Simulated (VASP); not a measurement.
```
K3Sb
1.0
    0.00000     4.22750     4.22750
    4.22750     0.00000     4.22750
    4.22750     4.22750     0.00000
K Sb
3 1
Direct
  0.50000   0.50000   0.50000
  0.75000   0.75000   0.75000
  0.25000   0.25000   0.25000
  0.00000   0.00000   0.00000
```

Level of theory: r2SCAN meta-GGA, VASP's PBE PAW potentials (set 64) (plane waves; VASP 6.6.1). Run with 400 eV cut-off, 5×5×5 Γ-centred mesh, tetrahedra with Blöchl corrections, potentials K_sv Sb.

Unless said otherwise, spin-orbit coupling is left out, though it shifts the bands of the heavy elements here.

Problem. Estimate the energy per atom (σ→0), band gap (over mesh and band path) with the smallest direct gap where there is one.

Solution. 
band gap (over mesh and band path): 1.33 eV
smallest direct gap (over mesh and band path): 1.33 eV
energy per atom (σ→0): -1106.9 kJ/mol of atoms

Total energies compare only between runs with the same potentials, cut-off and functional.

The structure comes from a computed database's K3Sb entry (Fm-3m); how it stands against other phases isn't given here. The cell was not relaxed at this level.
